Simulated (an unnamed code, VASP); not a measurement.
# Cross-check of Si2O between VASP and the unnamed code, part 2 of 3

Aim: how closely do two programs agree when they are given the same cell, functional and k mesh? Of the first pair: The structure shown is frame 50 of the unnamed code's trajectory.

VASP 6.6.1 and the unnamed code.

So far: Set-up; the unnamed code: dynamics, PBEsol.

### 3. VASP: single point, PBEsol, pair 1

Level of this step: PBEsol; plane waves and PAW (Si, O) (VASP).

The same cell, functional, mesh and smearing now go to VASP, with its own data sets.

Lines of VASP's logs that name or quote its potential files are left out.

INCAR

```
SYSTEM = Si2O
PREC = Accurate
ENCUT = 520
EDIFF = 1E-06
NELM = 120
ISMEAR = -1
SIGMA = 0.1
LREAL = .FALSE.
ALGO = Normal
GGA = PS
NBANDS = 92
LORBIT = 11
LWAVE = .FALSE.
LCHARG = .FALSE.
ISIF = 2
LASPH = .TRUE.
GGA_COMPAT = .FALSE.
EFERMI = MIDGAP
```

POSCAR

```
Si2O
1.0
    8.1669974226      0.0000000000      0.0000000000
    0.0000000000      8.1669974226      0.0000000000
    0.0000000000      0.0000000000      8.1669974226
Si O
20 10
Direct
    0.9462973477      0.5163481487      0.8317558643
    0.2002603791      0.5716328485      0.4647248926
    0.8844347104      0.1600026218      0.7975105982
    0.4712600973      0.8823010009      0.2987052492
    0.3519101147      0.7380755360      0.9113236622
    0.1218243313      0.7118235380      0.7439724400
    0.5104767131      0.4061245313      0.4068771946
    0.9386492493      0.4498136598      0.2420544415
    0.0638779435      0.2829020117      0.9832492389
    0.0073113774      0.9335368441      0.6460566506
    0.7852492989      0.6628796019      0.0660612428
    0.7448589347      0.9099622588      0.2136911413
    0.1703121635      0.9765026958      0.9691161378
    0.7357865675      0.4787447329      0.5815026936
    0.6099277056      0.9231758760      0.5806919918
    0.1975604885      0.8602144260      0.3311726281
    0.5144103497      0.5770550370      0.1339074746
    0.5154693680      0.1855112622      0.6050796571
    0.5881217725      0.7534391995      0.7791328527
    0.7559091402      0.9392647754      0.9186809560
    0.4764317654      0.6760535989      0.3242115631
    0.7062851500      0.2836218600      0.7047083159
    0.4857469391      0.3874563486      0.1894920397
    0.3260864259      0.4135272518      0.4945242163
    0.1224783048      0.5427961796      0.2630396324
    0.1320050619      0.9405679989      0.1553098323
    0.8329649990      0.9083077952      0.5545694171
    0.1521373077      0.9693969537      0.4983365109
    0.9964869586      0.8901590908      0.8866641711
    0.8690788833      0.4165481907      0.4258104687
```

KPOINTS

```
Automatic mesh
0
Gamma
1 1 1
0 0 0
```

PAW data sets: Si and O (PBE family, release 64).

The run is started by

```
$ mpirun -np 4 vasp_gam
```

Numbers of over 12 decimals in the logs are rounded to 6 here.

Output:

```text
[banner, memory and clock lines left out]
running    4 mpi-ranks, on    1 nodes
 distrk:  each k-point on    4 cores,    1 groups
 distr:  one band on    1 cores,    4 groups

 POSCAR found type information on POSCAR SiO
 POSCAR found :  2 types and      30 ions
|                                                                             |
|               ----> ADVICE to this user running VASP <----                  |
|                                                                             |
|     You have a (more or less) 'large supercell' and for larger cells it     |
|     might be more efficient to use real-space projection operators.         |
|     Therefore, try LREAL= Auto in the INCAR file.                           |
|     Mind: For very accurate calculation, you might also keep the            |
|     reciprocal projection scheme (i.e. LREAL=.FALSE.).                      |
|                                                                             |

|                                                                             |
|               ----> ADVICE to this user running VASP <----                  |
|                                                                             |
|     You enforced a specific xc type in the INCAR file but a different       |
|     [... a line on the potential file left out ...]
|     I HOPE YOU KNOW WHAT YOU ARE DOING!                                     |
|                                                                             |

 LDA part: xc-table for (Slater+PW92), standard interpolation
 POSCAR, INCAR and KPOINTS ok, starting setup
 FFT: planning ... GRIDC
 FFT: planning ... GRID_SOFT
 FFT: planning ... GRID
 WAVECAR not read
 entering main loop
       N       E                     dE             d eps       ncg     rms          rms(c)
DAV:   1     0.103678468036E+04    0.10368E+04   -0.71683E+04   184   0.141E+03
DAV:   2    -0.742251197467E+02   -0.11110E+04   -0.10555E+04   228   0.285E+02
DAV:   3    -0.198396252874E+03   -0.12417E+03   -0.12205E+03   224   0.972E+01
DAV:   4    -0.202303698493E+03   -0.39074E+01   -0.38735E+01   224   0.187E+01
DAV:   5    -0.202406968636E+03   -0.10327E+00   -0.10312E+00   224   0.294E+00    0.296E+01
DAV:   6    -0.187633209240E+03    0.14774E+02   -0.72169E+01   224   0.307E+01    0.171E+01
DAV:   7    -0.187289222994E+03    0.34399E+00   -0.57249E+00   208   0.834E+00    0.715E+00
DAV:   8    -0.187058904477E+03    0.23032E+00   -0.15781E+00   216   0.431E+00    0.280E+00
DAV:   9    -0.186990174668E+03    0.68730E-01   -0.30542E-01   232   0.207E+00    0.102E+00
DAV:  10    -0.186997805744E+03   -0.76311E-02   -0.13392E-01   216   0.104E+00    0.637E-01
DAV:  11    -0.186995957274E+03    0.18485E-02   -0.11618E-02   240   0.514E-01    0.354E-01
DAV:  12    -0.186998320937E+03   -0.23637E-02   -0.14732E-02   208   0.419E-01    0.150E-01
DAV:  13    -0.186998714737E+03   -0.39380E-03   -0.10294E-03   256   0.160E-01    0.733E-02
DAV:  14    -0.186999112476E+03   -0.39774E-03   -0.14432E-03   232   0.143E-01    0.458E-02
DAV:  15    -0.186999198323E+03   -0.85847E-04   -0.18372E-04   216   0.566E-02    0.337E-02
DAV:  16    -0.186999229705E+03   -0.31382E-04   -0.15198E-04   232   0.442E-02    0.149E-02
DAV:  17    -0.186999248730E+03   -0.19025E-04   -0.55100E-05   240   0.291E-02    0.130E-02
DAV:  18    -0.186999250782E+03   -0.20520E-05   -0.12641E-05   248   0.162E-02    0.607E-03
DAV:  19    -0.186999251900E+03   -0.11177E-05   -0.84931E-06   200   0.100E-02    0.233E-03
DAV:  20    -0.186999252030E+03   -0.13018E-06   -0.76640E-07   112   0.374E-03
   1 F= -.18699925E+03 E0= -.18688627E+03  d E =-.225973E+00
```

Parts of OUTCAR (step 3):

```text
ion  position               nearest neighbor table
   1  0.946  0.516  0.832-   6 2.26   9 2.47  11 2.61  14 2.69   3 2.97
   2  0.200  0.572  0.465-  24 1.67  25 1.78  16 2.60   6 2.63   7 2.91   8 2.98
   3  0.884  0.160  0.798-  22 1.93  20 2.31   9 2.34  10 2.44  29 2.49   1 2.97  13 3.11
   4  0.471  0.882  0.299-  21 1.70  16 2.26  12 2.35  15 2.59  17 2.85
   5  0.352  0.738  0.911-  19 2.21   6 2.33  13 2.49  17 2.61
   6  0.122  0.712  0.744-  29 2.13  10 2.19   1 2.26   5 2.33   2 2.63  13 2.87
   7  0.510  0.406  0.407-  24 1.67  23 1.79  21 2.32  14 2.40  18 2.42  17 2.63   2 2.91
   8  0.939  0.450  0.242-  30 1.63  25 1.69  11 2.58   9 2.72   2 2.98
   9  0.064  0.283  0.983-   3 2.34   1 2.47  13 2.65   8 2.72
  10  0.007  0.934  0.646-  27 1.62  28 1.71  29 2.00   6 2.19   3 2.44  13 2.98  20 3.03  16 3.06

  LATTYP: Found a simple cubic cell.
 ALAT       =     8.1669974226

 Subroutine GETGRP returns: Found  1 space group operations
 (whereof  1 operations were pure point group operations)

The static configuration has the point symmetry C_1 .

 Found      1 irreducible k-points:

   k-points           NKPTS =      1   k-points in BZ     NKDIM =      1   number of bands    NBANDS=     92

   dimension x,y,z NGX =    64 NGY =   64 NGZ =   64
   dimension x,y,z NGXF=   128 NGYF=  128 NGZF=  128

   ENCUT  =  520.0 eV  38.22 Ry    6.18 a.u.  15.19 15.19 15.19*2*pi/ulx,y,z

   NELECT =     140.0000    total number of electrons

 k-points in reciprocal lattice and weights: Automatic mesh
   0.00000000  0.00000000  0.00000000       1.000

 average (electrostatic) potential at core
       1 -84.5477       2 -85.8068       3 -85.0228       4 -84.9333       5 -84.7111
       6 -84.6145       7 -86.0109       8 -85.5136       9 -84.7991      10 -85.4888
      11 -84.7803      12 -84.4653      13 -85.8280      14 -85.9122      15 -84.9049
      16 -85.5866      17 -85.7450      18 -85.2270      19 -84.4147      20 -85.0815
      21 -72.5129      22 -72.6351      23 -72.2399      24 -72.4756      25 -71.9747
      26 -72.4773      27 -71.9133      28 -71.7488      29 -73.0809      30 -72.3839

 E-fermi :   4.3075

 k-point     1 :       0.0000    0.0000    0.0000
  band No.  band energies     occupation
    ...
     66       3.1184      1.99999
     67       3.2958      1.99992
     68       3.5684      1.99877
     69       4.0049      1.90747
     70       4.1325      1.70392
     71       4.4525      0.38019
     72       4.8398      0.00971
     73       5.3684      0.00005
     74       5.6147      0.00000
     75       5.8710      0.00000
    ...

  Total        0.4371516      6.2847419     -6.0074650      8.1744558     -6.2069823     -7.7606929
  in kB        1.2857467     18.4846305    -17.6691059     24.0426412    -18.2559247    -22.8256854
  external PRESSURE =       0.7004237 kB  Pullay stress =       0.0000000 kB

  energy-cutoff  :      520.00
  volume of cell :      544.74
      direct lattice vectors                 reciprocal lattice vectors
     8.166997423  0.000000000  0.000000000     0.122444021  0.000000000  0.000000000
     0.000000000  8.166997423  0.000000000     0.000000000  0.122444021  0.000000000
     0.000000000  0.000000000  8.166997423     0.000000000  0.000000000  0.122444021

 POSITION                                       TOTAL-FORCE (eV/Angst)
 -----------------------------------------------------------------------------------
      7.72841      4.21701      6.79295        -0.544043     -0.211456      0.199649
      1.63553      4.66852      3.79541        -0.646324      1.071097     -1.055066
      7.22318      1.30674      6.51327        -0.604032      1.178841     -1.073214
      3.84878      7.20575      2.43953         2.040862      0.576577      0.681873
      2.87405      6.02786      7.44278        -0.500520      0.006686      1.283757
      0.99494      5.81346      6.07602         1.171247     -2.587308     -0.716342
      4.16906      3.31682      3.32296        -0.482415     -1.225558     -0.561490
      7.66595      3.67363      1.97686         0.419819      0.748997     -2.035751
      0.52169      2.31046      8.03019        -0.537330      0.264924      0.146091
      0.05971      7.62419      5.27634         0.681030      2.411297     -1.581715
      6.41313      5.41374      0.53952         0.189922     -1.979222      0.307165
      6.08326      7.43166      1.74522         0.471636      0.583027     -0.665935
      1.39094      7.97509      7.91477         0.842790      1.019692     -1.244605
      6.00917      3.90991      4.74913         1.219657     -0.978032      1.370003
      4.98128      7.53957      4.74251         1.787177      0.195975     -2.232044
      1.61348      7.02537      2.70469        -0.144715      1.266236      0.996641
      4.20119      4.71281      1.09362        -0.419449      2.118442     -1.148644
      4.20984      1.51507      4.94168         1.411409      0.307079      0.703643
      4.80319      6.15334      6.36318         0.931286     -1.754312     -0.051693
      6.17351      7.67097      7.50286         0.298829      0.416714      0.848104
      3.89102      5.52133      2.64784         0.292771     -2.989618     -1.006725
      5.76823      2.31634      5.75535        -0.533474     -0.247423     -1.117989
      3.96709      3.16436      1.54758         0.347244     -0.252009      2.609931
      2.66315      3.37728      4.03878        -0.594552      1.417825     -0.642268
      1.00028      4.43301      2.14824        -0.265190     -0.577009      1.834613
      1.07809      7.68162      1.26842        -1.484643     -0.572319      3.429095
      6.80282      7.41815      4.52917        -2.812023     -0.774539     -1.097053
      1.24250      7.91706      4.06991        -0.720555      0.576137     -0.862283
      8.13831      7.26993      7.24138        -1.631042     -0.276146      1.174794
      7.09776      3.40195      3.47759        -0.185372      0.265406      1.507460
 -----------------------------------------------------------------------------------
    total drift:                                0.000571     -0.000352      0.000340

  FREE ENERGIE OF THE ION-ELECTRON SYSTEM (eV)
  ---------------------------------------------------
  free  energy   TOTEN  =      -186.9992520297 eV

  energy  without entropy=     -186.7732794869  energy(sigma->0) =     -186.88626576

 total charge
# of ion       s       p       d       tot
------------------------------------------
    1        0.818   0.809   0.000   1.628
    2        0.766   0.776   0.000   1.542
    3        0.797   0.818   0.000   1.615
    4        0.788   0.875   0.000   1.664
    5        0.771   0.896   0.000   1.666
    6        0.798   0.908   0.000   1.706
    7        0.742   0.824   0.000   1.566
    8        0.757   0.821   0.000   1.578
    9        0.817   0.775   0.000   1.592
   10        0.709   0.897   0.000   1.606
   11        0.772   0.844   0.000   1.615
   12        0.858   0.765   0.000   1.624
   13        0.749   0.863   0.000   1.612
   14        0.757   0.727   0.000   1.484
   15        0.771   0.882   0.000   1.653
   16        0.763   0.847   0.000   1.610
   17        0.740   0.849   0.000   1.588
   18        0.874   0.712   0.000   1.586
   19        0.808   0.934   0.000   1.742
   20        0.819   0.806   0.000   1.625
   21        1.573   3.521   0.000   5.094
   22        1.563   3.432   0.000   4.995
   23        1.576   3.502   0.000   5.079
   24        1.575   3.558   0.000   5.134
   25        1.574   3.494   0.000   5.069
   26        1.564   3.637   0.000   5.201
   27        1.565   3.525   0.000   5.090
   28        1.566   3.547   0.000   5.113
   29        1.585   3.492   0.000   5.077
   30        1.565   3.555   0.000   5.121
--------------------------------------------------
tot         31.380  51.893   0.000  83.273
```

The run ends at a pressure of 0.07 GPa, with forces up to 3.8 eV/Å.

### 4. Comparison

Known differences besides the potentials themselves: the cutoff is 320 eV in the unnamed code and 520 eV in VASP; the unnamed code makes its cores anew for this functional, VASP keeps those of its PBE data sets; the unnamed code's log warns that its cutoff lies below the recommended one. Total energies have different zeros and are not compared.

Forces on 9 of the 30 atoms, those with the largest forces and the largest differences (eV/Å; atoms numbered as in POSCAR):

| atom | unnamed code x, y, z | VASP x, y, z |
| --- | --- | --- |
| Si6 | 1.172, -2.591, -0.727 | 1.171, -2.587, -0.716 |
| Si10 | 0.641, 2.389, -1.639 | 0.681, 2.411, -1.582 |
| Si13 | 0.776, 0.964, -1.187 | 0.843, 1.020, -1.245 |
| Si15 | 1.832, 0.205, -2.212 | 1.787, 0.196, -2.232 |
| Si17 | -0.438, 2.069, -1.047 | -0.419, 2.118, -1.149 |
| O21 | 0.306, -2.959, -1.074 | 0.293, -2.990, -1.007 |
| O23 | 0.362, -0.143, 2.651 | 0.347, -0.252, 2.610 |
| O26 | -1.484, -0.564, 3.346 | -1.485, -0.572, 3.429 |
| O27 | -2.768, -0.769, -1.064 | -2.812, -0.775, -1.097 |

The forces differ by 36 meV/Å r.m.s., which is 3.0 % of the r.m.s. force of 1.210 eV/Å (both taken over all components).

### 5. The unnamed code: dynamics, PBEsol

One frame of this run of dynamics is then solved in both programs, so the motion causes no difference.

The structure compared here is frame 100 of the unnamed code's trajectory.

This is the run of step 2 again, met here at its other cell.

### 6. VASP: single point, PBEsol, pair 2

The same cell, functional, mesh and smearing now go to VASP, with its own data sets.

INCAR is that of step 3.

POSCAR

```
Si2O
1.0
    8.1669974226      0.0000000000      0.0000000000
    0.0000000000      8.1669974226      0.0000000000
    0.0000000000      0.0000000000      8.1669974226
Si O
20 10
Direct
    0.9333741160      0.5888352538      0.8432510314
    0.1874702441      0.5741108705      0.4300423789
    0.9064333704      0.1599502158      0.7572107202
    0.5218916793      0.8759499520      0.2715324721
    0.3704005087      0.7851138758      0.9204764751
    0.1830316483      0.7321865908      0.6791431065
    0.5413687272      0.4695452688      0.3683951205
    0.9799603925      0.4670794911      0.2018174997
    0.0375999874      0.3079992401      0.9500294415
    0.0088478049      0.9669960196      0.5627213726
    0.7866629151      0.7008776548      0.0485364424
    0.8128127948      0.9257184778      0.2199672544
    0.1498297277      0.0138142051      0.0442153412
    0.8149844619      0.4603614775      0.5628556937
    0.6138565669      0.8976587870      0.5518576494
    0.2384090381      0.9075894869      0.3500350070
    0.5375653711      0.6165840075      0.0679559416
    0.5552893879      0.1880546694      0.5985885322
    0.6360087718      0.7497315945      0.7609335082
    0.7651563576      0.9921656125      0.9229181313
    0.5742805780      0.6547046268      0.3065841545
    0.7560902349      0.2233006704      0.5895912232
    0.5408468708      0.4155126816      0.1463224412
    0.3674704233      0.4932052493      0.4759613355
    0.1587686310      0.5504134221      0.2314942570
    0.0787188935      0.8681819102      0.1965034292
    0.8052624067      0.9081176397      0.4462500490
    0.1441611818      0.0632213987      0.4542526228
    0.9873945105      0.9689510833      0.8839909732
    0.9726575863      0.4621811181      0.4300840099
```

KPOINTS is that of step 3.

The run is started by

```
$ mpirun -np 4 vasp_gam
```

Output:

```text
[banner, memory and clock lines left out]
running    4 mpi-ranks, on    1 nodes
[...]
[... a notice as in an earlier step ...]

 [... a notice as in an earlier step ...]

 LDA part: xc-table for (Slater+PW92), standard interpolation
 POSCAR, INCAR and KPOINTS ok, starting setup
[...]
entering main loop
       N       E                     dE             d eps       ncg     rms          rms(c)
DAV:   1     0.102653741431E+04    0.10265E+04   -0.71409E+04   184   0.141E+03
DAV:   2    -0.723676227637E+02   -0.10989E+04   -0.10467E+04   228   0.283E+02
DAV:   3    -0.194684855822E+03   -0.12232E+03   -0.12017E+03   216   0.971E+01
DAV:   4    -0.198834997884E+03   -0.41501E+01   -0.40977E+01   224   0.193E+01
[...]
DAV:  17    -0.184406037481E+03   -0.69218E-05   -0.19672E-05   208   0.159E-02    0.897E-03
DAV:  18    -0.184406038701E+03   -0.12201E-05   -0.91691E-06   264   0.118E-02    0.462E-03
DAV:  19    -0.184406038979E+03   -0.27851E-06   -0.38794E-06   184   0.811E-03
   1 F= -.18440604E+03 E0= -.18434657E+03  d E =-.118933E+00
```

Hardware: 4 MPI ranks of AMD EPYC 9R45 (Zen 5), shared host.

From OUTCAR (step 6):

```text
  Total       -4.8720586     -3.5881643     -8.8126176      8.7034765     -5.6761209    -11.2152521
  in kB      -14.3296582    -10.5534789    -25.9195975     25.5985926    -16.6945595    -32.9862060
  external PRESSURE =     -16.9342449 kB  Pullay stress =       0.0000000 kB

 POSITION                                       TOTAL-FORCE (eV/Angst)
 -----------------------------------------------------------------------------------
      7.62286      4.80902      6.88683         1.933821     -1.450460     -2.134746
      1.53107      4.68876      3.51216         0.786120      1.135011      1.679025
      7.40284      1.30631      6.18414         0.214234     -0.622959     -1.774319
      4.26229      7.15388      2.21760        -0.397336     -0.693006     -0.097871
      3.02506      6.41202      7.51753        -0.124651      0.935576     -0.688075
      1.49482      5.97977      5.54656        -1.932266      0.016781      0.040978
      4.42136      3.83478      3.00868         0.315557     -3.031001     -0.357820
      8.00333      3.81464      1.64824        -2.179919      0.004223     -1.557818
      0.30708      2.51543      7.75889         0.314245      1.133628      0.320343
      0.07226      7.89745      4.59574        -1.377203     -0.901601      2.403135
      6.42467      5.72407      0.39640         1.932488     -0.125468      0.631767
      6.63824      7.56034      1.79647        -0.562303      0.402311     -0.418211
      1.22366      0.11282      0.36111        -0.324718     -1.309192     -1.126423
      6.65598      3.75977      4.59684        -1.692437     -0.133572      0.752151
[...]
-----------------------------------------------------------------------------------
    total drift:                               -0.002036     -0.001733     -0.001330

  FREE ENERGIE OF THE ION-ELECTRON SYSTEM (eV)
  ---------------------------------------------------
  free  energy   TOTEN  =      -184.4060389793 eV

  energy  without entropy=     -184.2871061071  energy(sigma->0) =     -184.34657254

[... 2 parts as in an earlier step ...]

[... 1 further part left out ...]
[key lines of the parts left out:]
E-fermi :   4.4973
```

The run ends at a pressure of -1.69 GPa, with forces up to 3.8 eV/Å.

### 7. Differences

Forces on 9 of the 30 atoms, those with the largest forces and the largest differences (eV/Å; atoms numbered as in POSCAR):

| atom | unnamed code x, y, z | VASP x, y, z |
| --- | --- | --- |
| Si1 | 1.928, -1.445, -2.129 | 1.934, -1.450, -2.135 |
| Si7 | 0.270, -2.945, -0.457 | 0.316, -3.031, -0.358 |
| Si8 | -2.107, 0.040, -1.465 | -2.180, 0.004, -1.558 |
| Si15 | -0.116, 2.149, -2.180 | -0.156, 2.143, -2.149 |
| Si17 | -1.225, -2.953, 1.400 | -1.239, -2.887, 1.333 |
| Si19 | -0.720, -1.257, 2.967 | -0.725, -1.254, 2.968 |
| O21 | -0.817, 3.535, -0.875 | -0.797, 3.582, -0.891 |
| O22 | 2.002, 2.709, 0.884 | 2.029, 2.739, 0.855 |
| O26 | -0.027, 2.055, -0.048 | -0.138, 1.995, -0.050 |

The forces differ by 41 meV/Å r.m.s., which is 3.1 % of the r.m.s. force of 1.325 eV/Å (both taken over all components).

### 8. The unnamed code: dynamics, PBEsol

One frame of this run of dynamics is then solved in both programs, so the motion causes no difference.

The structure compared here is frame 150 of the unnamed code's trajectory.

This is the run of step 2 again, met here at its other cell.

[end of part 2 of 3]

[Lines on the potential files, build, host, timing and source positions are cut from VASP's logs without a mark.]

[Logs are printed without paths, hosts, clocks, repeated set-up lines and the standing remarks that a program may print on its own settings, such as how far it seeks lower states.]

[Hosts, paths, dates, database ids (printed as entryN), source tags and the programs' standing remarks are cut or masked in the printed files.]

[VASP runs that did not converge can be left out without a line of their own.]
